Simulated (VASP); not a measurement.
VASP runs on NiAl (CsCl type) share one base input (PBE GGA, plane waves, VASP's PBE PAW potentials (set 64)) and change the settings named in each case.

### KPOINTS
```
kpoints
0
Gamma
 10 10 10
```

### INCAR
```
SYSTEM  =  NiAl
PREC  =  Accurate; ENCUT  =  550; LREAL  =  .FALSE.
LASPH  =  .TRUE.
EDIFF  =  1E-7; NELM  =  100; ALGO  =  Normal
LMAXMIX  =  4
ISMEAR  =  1; SIGMA  =  0.1
GGA  =  PE
ISIF  =  2
LWAVE  =  .FALSE.; LCHARG  =  .FALSE.
```

**POSCAR**
```
NiAl
1
    2.8900000000     0.0000000000     0.0000000000
    0.0000000000     2.8900000000     0.0000000000
    0.0000000000     0.0000000000     2.8900000000
Al Ni
1 1
Direct
  0.5000000000   0.5000000000   0.5000000000
  0.0000000000   0.0000000000   0.0000000000
```

POTCAR, in this order: Al Ni (PBE.64 set). Program: vasp_std.

```csv
change,P (GPa),electronic steps
base run,0.34,14
"NBANDS = 8, NEDOS = 601",0.35,14
"NBANDS = 9, NEDOS = 601",0.35,14
"NBANDS = 11, NEDOS = 601",0.34,14
"NBANDS = 15, NEDOS = 601",0.34,13
"NBANDS = 23, NEDOS = 601",0.34,13
"NBANDS = 39, NEDOS = 601",0.35,14
"NBANDS = 71, NEDOS = 601",0.35,14
"NBANDS = 135, NEDOS = 601",0.35,14
```

The compound is NiAl in the CsCl type structure. The cell was not relaxed at this level. The run is not spin-polarised, so no magnetic state was tried. The electron count is odd and the run is not spin-polarised, which forces a metal.
